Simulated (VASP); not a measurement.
# C2H4 on Si(100), buckled dimers, part 2 of 10

Wanted: the adsorption energy and geometry of C2H4 on Si(100), buckled dimers. The molecule starts over a dimer site, flat.

VASP 6.6.1, plane waves and PAW; the level of theory is named at each step.

So far: The starting structure; Surface relaxation.

## (2) Surface relaxation (continued)

Level of this step: PBE with D3(BJ); plane waves and PAW (Si, H) (VASP).

Step by step:

```csv
step,energy less that of the first step (eV),largest force (eV/Å)
1,0.0000,1.3272
2,-0.4075,0.9816
3,-0.8402,0.6648
4,-0.8418,0.6505
5,-0.9552,0.4319
6,-0.9887,0.4674
7,-1.0469,0.2836
8,-1.0573,0.3132
9,-1.0768,0.1282
10,-1.0841,0.1314
11,-1.0917,0.0983
12,-1.0923,0.1057
13,-1.0965,0.0729
14,-1.0967,0.0673
15,-1.0995,0.0445
16,-1.1001,0.0528
17,-1.1002,0.0943
18,-1.1003,0.0685
19,-1.1021,0.0366
20,-1.1021,0.0335
21,-1.1023,0.0326
22,-1.1024,0.0154
```

The atoms that moved most (Å):

```csv
atom,dx,dy,dz,length
Si23,0.000,-0.230,-0.206,0.308
Si22,0.000,0.230,-0.206,0.308
Si21,0.000,-0.130,-0.183,0.225
Si24,0.000,0.130,-0.183,0.225
Si20,0.113,-0.093,0.012,0.147
Si19,-0.113,-0.093,0.012,0.147
Si17,0.113,0.093,0.012,0.147
Si18,-0.113,0.093,0.012,0.147
```

Final coordinates:

```
Si H
1.0
     7.70746    0.00000    0.00000
     0.00000    7.70746    0.00000
     0.00000    0.00000   24.86527
Si H
24 8
Direct
  0.00000 0.00000 0.34195
  0.50000 0.00000 0.34195
  0.00000 0.50000 0.34195
  0.50000 0.50000 0.34195
  0.25000 0.00000 0.39675
  0.75000 0.00000 0.39675
  0.25000 0.50000 0.39675
  0.75000 0.50000 0.39675
  0.25000 0.24879 0.44827
  0.75000 0.25121 0.44827
  0.25000 0.74885 0.45395
  0.75000 0.75115 0.45395
  0.00000 0.25000 0.50080
  0.50000 0.25000 0.50080
  0.00000 0.75000 0.51059
  0.50000 0.75000 0.51059
  0.01472 0.01209 0.56161
  0.48528 0.01209 0.56161
  0.98528 0.48791 0.56161
  0.51472 0.48791 0.56161
  0.25000 0.08045 0.62063
  0.75000 0.12713 0.59158
  0.25000 0.37287 0.59158
  0.75000 0.41955 0.62063
  0.00000 0.14306 0.30163
  0.00000 0.85694 0.30163
  0.50000 0.14306 0.30163
  0.50000 0.85694 0.30163
  0.00000 0.64306 0.30163
  0.00000 0.35694 0.30163
  0.50000 0.64306 0.30163
  0.50000 0.35694 0.30163
```

This step gave:

```yaml
electronic_cycles: 178
electrons: 104
free_energy_toten: -156.7648 eV
fermi_energy: -1.408 eV
metallic: no
dipole_moment: 0, 0, 0.02405 e·Å
gap_on_the_k_mesh: 0.2334 eV
least_direct_gap_on_the_k_mesh: 0.4790 eV
```

The run ended after 22 ionic steps, 1.102 eV below its first step, once the forces on the free atoms met EDIFFG = -0.03.

VASP counts the dipole in electrons times Å, so a positive number points the physical dipole along −c.

## (3) Vacuum level and density of states

A static run writes the electrostatic potential without exchange and correlation (LVHAR), which is flat in the vacuum and gives the level to count from. The dipole correction cancels the field that unlike faces would set up across the vacuum.

Contents of INCAR:

```
SYSTEM = Si3H
PREC = Normal
ENCUT = 400
EDIFF = 1E-06
NELM = 120
ISMEAR = 0
SIGMA = 0.05
LREAL = Auto
ALGO = Fast
GGA = PE
IVDW = 12
NBANDS = 80
LORBIT = 11
LWAVE = .FALSE.
LCHARG = .TRUE.
IDIPOL = 3
LDIPOL = .TRUE.
DIPOL = 0.5 0.5 0.433
LVHAR = .TRUE.
LVACPOTAV = .TRUE.
LELF = .TRUE.
NEDOS = 1500
```

Contents of POSCAR:

```
Si3H
1.0
    7.7074639149      0.0000000000      0.0000000000
    0.0000000000      7.7074639149      0.0000000000
    0.0000000000      0.0000000000     24.8652700000
Si H
24 8
Direct
    0.0000000000      0.0000000000      0.3419536600
    0.5000000000      0.0000000000      0.3419536600
    0.0000000000      0.5000000000      0.3419536600
    0.5000000000      0.5000000000      0.3419536600
    0.2500000000      0.0000000000      0.3967489600
    0.7500000000      0.0000000000      0.3967489600
    0.2500000000      0.5000000000      0.3967489600
    0.7500000000      0.5000000000      0.3967489600
    0.2500000000      0.2487853315      0.4482686628
    0.7500000000      0.2512146685      0.4482686628
    0.2500000000      0.7488548538      0.4539464757
    0.7500000000      0.7511451462      0.4539464757
    0.0000000000      0.2500000000      0.5008034498
    0.5000000000      0.2500000000      0.5008034498
    0.0000000000      0.7500000000      0.5105915236
    0.5000000000      0.7500000000      0.5105915236
    0.0147240533      0.0120943572      0.5616122204
    0.4852759467      0.0120943572      0.5616122204
    0.9852759467      0.4879056428      0.5616122204
    0.5147240533      0.4879056428      0.5616122204
    0.2500000000      0.0804451415      0.6206304460
    0.7500000000      0.1271286227      0.5915788770
    0.2500000000      0.3728713773      0.5915788770
    0.7500000000      0.4195548585      0.6206304460
    0.0000000000      0.1430561400      0.3016255200
    0.0000000000      0.8569438600      0.3016255200
    0.5000000000      0.1430561400      0.3016255200
    0.5000000000      0.8569438600      0.3016255200
    0.0000000000      0.6430561400      0.3016255200
    0.0000000000      0.3569438600      0.3016255200
    0.5000000000      0.6430561400      0.3016255200
    0.5000000000      0.3569438600      0.3016255200
```

Contents of KPOINTS:

```
Automatic mesh
0
Gamma
3 3 1
0 0 0
```

The projector-augmented-wave data sets are Si and H (PBE family, release 64).

Started as:

```
$ mpirun -np 8 vasp_std
```

The log of the run:

```text
[banner, memory and clock lines left out]
running    8 mpi-ranks, on    1 nodes
 distrk:  each k-point on    8 cores,    1 groups
 distr:  one band on    1 cores,    8 groups

 POSCAR found type information on POSCAR SiH
 POSCAR found :  2 types and      32 ions
|                                                                             |
|           W    W    AA    RRRRR   N    N  II  N    N   GGGG   !!!           |
|           W    W   A  A   R    R  NN   N  II  NN   N  G    G  !!!           |
|           W    W  A    A  R    R  N N  N  II  N N  N  G       !!!           |
|           W WW W  AAAAAA  RRRRR   N  N N  II  N  N N  G  GGG   !            |
|           WW  WW  A    A  R   R   N   NN  II  N   NN  G    G                |
|           W    W  A    A  R    R  N    N  II  N    N   GGGG   !!!           |
|                                                                             |
|     For optimal performance we recommend to set                             |
|       NCORE = 2 up to number-of-cores-per-socket                            |
|     NCORE specifies how many cores store one orbital (NPAR=cpu/NCORE).      |
|     This setting can greatly improve the performance of VASP for DFT.       |
|     The default, NCORE=1 might be grossly inefficient on modern             |
|     multi-core architectures or massively parallel machines. Do your        |
|     Unfortunately you need to use the default for GW and RPA                |
|     calculations (for HF NCORE is supported but not extensively tested      |
|     yet).                                                                   |
|                                                                             |

 LDA part: xc-table for (Slater+PW92), standard interpolation
 POSCAR, INCAR and KPOINTS ok, starting setup
 FFT: planning ... GRIDC
 FFT: planning ... GRID_SOFT
 FFT: planning ... GRID
 WAVECAR not read
 entering main loop
       N       E                     dE             d eps       ncg     rms          rms(c)
DAV:   1     0.439678470074E+03    0.43968E+03   -0.28540E+04   640   0.763E+02
DAV:   2    -0.103371981726E+03   -0.54305E+03   -0.52249E+03   912   0.163E+02
DAV:   3    -0.154197282062E+03   -0.50825E+02   -0.50095E+02   752   0.496E+01
DAV:   4    -0.155951355829E+03   -0.17541E+01   -0.17473E+01   936   0.110E+01
DAV:   5    -0.156019709811E+03   -0.68354E-01   -0.68318E-01   928   0.212E+00    0.191E+01
RMM:   6    -0.152055057121E+03    0.39647E+01   -0.28189E+00   725   0.310E+00    0.112E+01
RMM:   7    -0.150595137499E+03    0.14599E+01   -0.50650E+00   718   0.462E+00    0.155E+00
RMM:   8    -0.150554973609E+03    0.40164E-01   -0.45207E-01   799   0.191E+00    0.855E-01
RMM:   9    -0.150536244166E+03    0.18729E-01   -0.16013E-01   798   0.100E+00    0.335E-01
RMM:  10    -0.150537476559E+03   -0.12324E-02   -0.40617E-02   903   0.492E-01    0.275E-01
RMM:  11    -0.150536531250E+03    0.94531E-03   -0.73702E-03   807   0.230E-01    0.118E-01
RMM:  12    -0.150536519744E+03    0.11506E-04   -0.49192E-03   822   0.163E-01    0.630E-02
RMM:  13    -0.150538399314E+03   -0.18796E-02   -0.13974E-03   833   0.971E-02    0.362E-02
RMM:  14    -0.150539771733E+03   -0.13724E-02   -0.65890E-04   824   0.590E-02    0.200E-02
RMM:  15    -0.150540703508E+03   -0.93178E-03   -0.27646E-04   859   0.373E-02    0.130E-02
RMM:  16    -0.150541093191E+03   -0.38968E-03   -0.80645E-05   807   0.201E-02    0.828E-03
RMM:  17    -0.150541332422E+03   -0.23923E-03   -0.31566E-05   793   0.132E-02    0.524E-03
RMM:  18    -0.150541452124E+03   -0.11970E-03   -0.14616E-05   731   0.823E-03    0.304E-03
RMM:  19    -0.150541569089E+03   -0.11697E-03   -0.10059E-05   740   0.625E-03    0.153E-03
RMM:  20    -0.150541622209E+03   -0.53120E-04   -0.49320E-06   691   0.408E-03    0.113E-03
RMM:  21    -0.150541658268E+03   -0.36059E-04   -0.26927E-06   657   0.266E-03    0.726E-04
RMM:  22    -0.150541676474E+03   -0.18206E-04   -0.10819E-06   606   0.177E-03    0.597E-04
RMM:  23    -0.150541680629E+03   -0.41544E-05   -0.31780E-07   470   0.110E-03    0.441E-04
RMM:  24    -0.150541681786E+03   -0.11574E-05   -0.92772E-08   369   0.793E-04    0.150E-04
RMM:  25    -0.150541681910E+03   -0.12448E-06   -0.17343E-08   256   0.656E-04
|                                                                             |
|           W    W    AA    RRRRR   N    N  II  N    N   GGGG   !!!           |
|           W    W   A  A   R    R  NN   N  II  NN   N  G    G  !!!           |
|           W    W  A    A  R    R  N N  N  II  N N  N  G       !!!           |
|           W WW W  AAAAAA  RRRRR   N  N N  II  N  N N  G  GGG   !            |
|           WW  WW  A    A  R   R   N   NN  II  N   NN  G    G                |
|           W    W  A    A  R    R  N    N  II  N    N   GGGG   !!!           |
|                                                                             |
|     Did not find any points to average over, which means that no vacuum     |
|     field-free region was found. Please increase the size of  your cell     |
|     in the dimension of the dipole correction to obtain accurate            |
|     workfunction values.                                                    |
|                                                                             |

   1 F= -.15676484E+03 E0= -.15676482E+03  d E =-.541817E-04
```

It took 60 s on 8 MPI ranks of Intel Xeon Platinum 8259CL at 2.50GHz (Skylake/Cascade Lake), shared host; peak memory 1.9 GiB.

Parts of OUTCAR (step 3):

```text
 Found      4 irreducible k-points:

   NELECT =     104.0000    total number of electrons

 dipolmoment           0.000000      0.000000      0.025612 electrons x Angstroem

 E-fermi :  -1.4070

 k-point     1 :       0.0000    0.0000    0.0000
  band No.  band energies     occupation
    ...
     48      -2.1697      2.00000
     49      -2.0692      2.00000
     50      -2.0287      2.00000
     51      -1.7958      2.00000
     52      -1.7761      2.00000
     53      -1.2974      0.00194
     54      -0.4523      0.00000
     55      -0.3797      0.00000
     56      -0.2868      0.00000
     57      -0.0669      0.00000
    ...

 k-point     2 :       0.3333    0.0000    0.0000
  band No.  band energies     occupation
    ...
     48      -2.5008      2.00000
     49      -2.1556      2.00000
     50      -2.0837      2.00000
     51      -1.9608      2.00000
     52      -1.6161      2.00000
     53      -0.6725      0.00000
     54      -0.5263      0.00000
     55       0.1225      0.00000
     56       0.3188      0.00000
     57       0.5287      0.00000
    ...

 Edisp (eV)   -6.22316

  Total      -4.14589     5.67663    -4.91496     0.00000     0.00000     0.00000
  in kB      -4.49689     6.15723    -5.33108     0.00000     0.00000     0.00000
  external pressure =       -1.22 kB  Pullay stress =        0.00 kB

 POSITION                                       TOTAL-FORCE (eV/Angst)
 -----------------------------------------------------------------------------------
      0.00000      0.00000      8.50277         0.002508     -0.157238     -0.308208
      3.85373      0.00000      8.50277        -0.002508     -0.157238     -0.308208
      0.00000      3.85373      8.50277        -0.002508      0.157238     -0.308208
      3.85373      3.85373      8.50277         0.002508      0.157238     -0.308208
      1.92687      0.00000      9.86527         0.000000     -0.460456     -0.339335
      5.78060      0.00000      9.86527         0.000000     -0.295256     -0.312139
      1.92687      3.85373      9.86527         0.000000      0.295256     -0.312139
      5.78060      3.85373      9.86527         0.000000      0.460456     -0.339335
      1.92687      1.91750     11.14632         0.000000     -0.003963     -0.001930
      5.78060      1.93623     11.14632         0.000000      0.003963     -0.001930
      1.92687      5.77177     11.28750         0.000000      0.002808     -0.010619
      5.78060      5.78942     11.28750         0.000000     -0.002808     -0.010619
      0.00000      1.92687     12.45261         0.000000      0.000000      0.016734
      3.85373      1.92687     12.45261         0.000000      0.000000      0.016734
      0.00000      5.78060     12.69600         0.000000      0.000000     -0.009625
      3.85373      5.78060     12.69600         0.000000      0.000000     -0.009625
      0.11349      0.09322     13.96464         0.006453      0.002086     -0.008695
      3.74025      0.09322     13.96464        -0.006453      0.002086     -0.008695
      7.59398      3.76052     13.96464        -0.006453     -0.002086     -0.008695
      3.96722      3.76052     13.96464         0.006453     -0.002086     -0.008695
      1.92687      0.62003     15.43214         0.000000      0.009116     -0.000661
      5.78060      0.97984     14.70977         0.000000     -0.008264      0.000857
      1.92687      2.87389     14.70977         0.000000      0.008264      0.000857
      5.78060      3.23370     15.43214         0.000000     -0.009116     -0.000661
      0.00000      1.10260      7.50000         0.005097      0.112065      0.339417
      0.00000      6.60486      7.50000        -0.011266     -0.092250      0.305845
      3.85373      1.10260      7.50000        -0.005097      0.112065      0.339417
      3.85373      6.60486      7.50000         0.011266     -0.092250      0.305845
      0.00000      4.95633      7.50000         0.011266      0.092250      0.305845
      0.00000      2.75113      7.50000        -0.005097     -0.112065      0.339417
      3.85373      4.95633      7.50000        -0.011266      0.092250      0.305845
      3.85373      2.75113      7.50000         0.005097     -0.112065      0.339417
 -----------------------------------------------------------------------------------
    total drift:                                0.000000      0.000000     -0.092765

  FREE ENERGIE OF THE ION-ELECTRON SYSTEM (eV)
  ---------------------------------------------------
  free  energy   TOTEN  =      -156.7648421999 eV

  energy  without entropy=     -156.7647880182  energy(sigma->0) =     -156.76481511

 vacuum level on the upper side and lower side of the slab         3.609         3.531

[... 9 parts as in an earlier step ...]

[... 4 further parts left out ...]
```

Numbers from this step:

| Quantity | Value |
| --- | --- |
| electronic cycles | 25 |
| Fermi energy | -1.407 eV |
| dipole moment | 0, 0, 0.02561 e·Å |
| vacuum levels | 3.609, 3.531 eV |
| ionisation potentials of the upper and lower face | 5.139, 5.061 eV |
| electron affinities of the upper and lower face | 4.906, 4.828 eV |
| gap on the k-mesh | 0.2330 eV |
| least direct gap on the k-mesh | 0.4787 eV |

The density of states has structure finer than the step of the table below, so its rows give means over 1 eV, whole bins alone (the curve runs from -12.0 to 5.50 eV). Peaks (eV: height): total -2.2: 30.4, 3.3: 29.0, 3.7: 33.7, 4.4: 28.4; Si s -10.3: 5.95, -9.3: 8.79, -8.7: 6.34, -8.6: 7.96; Si p -2.2: 9.16, -1.7: 9.21, -1.4: 7.72, -1.0: 9.05; H s -4.8: 2.10, -4.1: 1.76, -3.9: 2.17, -2.2: 2.28.

Means over bins of 0.060 eV. Density of states against energy, zero at the valence-band top; means over each step; values in states/eV/cell:

```csv
energy (eV),total,Si s,Si p,H s
-11,2.68,1.11,0.0499,0.01000
-10,6.02,2.47,0.181,0.0726
-9,9.20,3.75,0.378,0.244
-8,7.61,2.97,0.414,0.365
-7,4.52,1.56,0.417,0.236
-6,8.90,2.62,1.23,0.307
-5,6.58,1.33,1.08,0.574
-4,9.70,0.941,2.23,0.825
-3,13.9,0.589,4.21,0.476
-2,18.8,0.476,6.26,0.979
-1,11.2,0.179,4.02,0.431
0,5.47,0.318,1.70,0.0370
1,3.94,0.241,0.940,0.0211
2,10.5,1.14,1.45,0.133
3,17.0,1.51,2.69,0.187
4,19.4,1.07,3.41,0.192
5,4.53,0.341,0.850,0.0377
```

The planar average of the electrostatic potential oscillates, so the rows of the table below give means over windows of 1.38 Å about each position, cut where the curve ends. Its maxima inside the range that stand out by 2 % of the span (Å: eV): 9.2: -3.10, 10.6: -3.37, 11.9: -3.55, 13.2: -3.29. Its minima: 8.6: -7.15, 9.9: -7.76, 11.2: -7.66, 12.5: -7.37, 14.1: -9.14.

Zero at the Fermi level. Table of planar average of the electrostatic potential by height; means over each step:

```csv
height (Å),planar average of the electrostatic potential (eV)
0.69,4.94
2.07,4.94
3.45,4.94
4.83,4.94
6.21,4.74
7.59,0.301
8.97,-5.34
10.35,-5.70
11.73,-5.67
13.11,-5.59
14.49,-7.08
15.87,0.116
17.25,4.76
18.63,5.01
20.01,5.02
21.39,5.02
22.77,5.00
24.15,4.94
```

Density of states in the PAW spheres, an atom over height of the layer and energy from the Fermi level.

Ten even steps from '0' (0.000 states/eV) to '9' (0.436 states/eV), each cell a mean:
```
0000000010
0000010124
0113141259
0132111223
1245536456
2555556655
2874565645
3776856534
1565645442
1465544443
1345454433
2533233321
2410011111
1211122343
1203121222
0122312332
0143423233
0244353432
1343333111
0221124123
0121201111
0411342243
```
Columns: height of the layer (Å) from 7.5 to 15.4 (not evenly spaced); rows upwards: energy from the Fermi level (eV) from -7.9 to 0.5.

Force (size) by element, in eV/Å:

```csv
element,atoms,mean,spread (r.m.s.),least,largest
Si,24,0.148,0.202,0.004,0.572
H,8,0.339,0.019,0.320,0.357
```

The atoms with the largest values:

```csv
atom,"x, y, z (Å)",force (eV/Å)
Si8,"5.78, 3.85, 9.87","0.000, 0.460, -0.339"
Si5,"1.93, 0.00, 9.87","0.000, -0.460, -0.339"
Si7,"1.93, 3.85, 9.87","0.000, 0.295, -0.312"
Si6,"5.78, 0.00, 9.87","0.000, -0.295, -0.312"
H25,"0.00, 1.10, 7.50","0.005, 0.112, 0.339"
H27,"3.85, 1.10, 7.50","-0.005, 0.112, 0.339"
H32,"3.85, 2.75, 7.50","0.005, -0.112, 0.339"
H30,"0.00, 2.75, 7.50","-0.005, -0.112, 0.339"
```

ELF in the cb plane at fractional x = 0.000, with atoms of Si and H within 0.2 Å of it. It is the smooth field of the valence electrons, not physical close to the nuclei.

Ten even steps from '0' (0.00) to '9' (1.00), each cell a mean:
```
00000000000000000125776225631000013676435642
00000000000000012479999634420000125799865531
00000000000000002699999843210001345899875310
00000000000000001379999621000013543588863100
00000000000000000013443100000014641147641000
00000000000000000023443100000014641147641000
00000000000000001379999631000013543688863100
00000000000000002699999843210001345899875310
00000000000000012479999634420000125799865531
00000000000000000125776225641000013676435642
00000000000000000013553015641000013563025652
00000000000000000258998425531000136786225642
00000000000000012599999744310001357898544421
00000000000000001589999742100013446898532210
00000000000000000146776410000125532576411000
00000000000000000012332100000135520255210000
00000000000000000147886410000025532577411000
00000000000000002599999742100013446898533210
00000000000000012599999744310001357898544421
00000000000000000257998425531000135786225642
00000000000000000013553015641000013563025652
```
Columns run along c (16.0 Å, from fractional 0.00 to 0.64 of the cell), rows up along b (7.7 Å). Atoms in or near the plane, at fractional coordinates: Si at (0.34, 0.00), Si at (0.34, 0.50), Si at (0.50, 0.25), Si at (0.51, 0.75), Si at (0.56, 0.01), Si at (0.56, 0.49), H at (0.30, 0.14), H at (0.30, 0.86), H at (0.30, 0.64), H at (0.30, 0.36).

Electrostatic potential energy in the cb plane at fractional x = 0.000, with atoms of Si and H within 0.2 Å of it. With pseudopotentials it is smooth inside the atoms' cores, unlike the true potential.

Ten even steps from '0' (-75 eV) to '9' (4 eV), each cell a mean:
```
99999999999999999999972004899999999984015899
99999999999999999999886457999999999987668999
99999999999999999999768889999999988788889999
99999999999999999999779999999999973248999999
99999999999999999999999999999999850016999999
99999999999999999999999999999999850016999999
99999999999999999999779999999999973248999999
99999999999999999999768889999999988888889999
99999999999999999999886447999999999987568999
99999999999999999999972004899999999984015899
99999999999999999999971003899999999971003899
99999999999999999999984126899999999984015899
99999999999999999999778778999999998887668999
99999999999999999999768999999999875688889999
99999999999999999999889999999999720158999999
99999999999999999999999999999999600048999999
99999999999999999999889999999999720158999999
99999999999999999999778999999999875688889999
99999999999999999999777778999999998887568999
99999999999999999999984126899999999984015899
99999999999999999999971003899999999971003899
```
Columns run along c (16.0 Å, from fractional 0.00 to 0.64 of the cell; values clipped at the 3rd and 97th percentile), rows up along b (7.7 Å). Atoms in or near the plane, at fractional coordinates: Si at (0.34, 0.00), Si at (0.34, 0.50), Si at (0.50, 0.25), Si at (0.51, 0.75), Si at (0.56, 0.01), Si at (0.56, 0.49), H at (0.30, 0.14), H at (0.30, 0.86), H at (0.30, 0.64), H at (0.30, 0.36).

(Continued in part 3 of 10.)

[Lines on the potential files, build, host, timing and source positions are cut from VASP's logs without a mark.]

[Logs are printed without paths, hosts, clocks, repeated set-up lines and the standing remarks that a program may print on its own settings, such as how far it seeks lower states.]

[Hosts, paths, dates, database ids (printed as entryN), source tags and the programs' standing remarks are cut or masked in the printed files.]

[Runs that stopped without an error message from VASP are left out.]

[In band tables of VASP the shares of atoms and orbitals are scaled to a sum of 1 inside the atoms' spheres.]
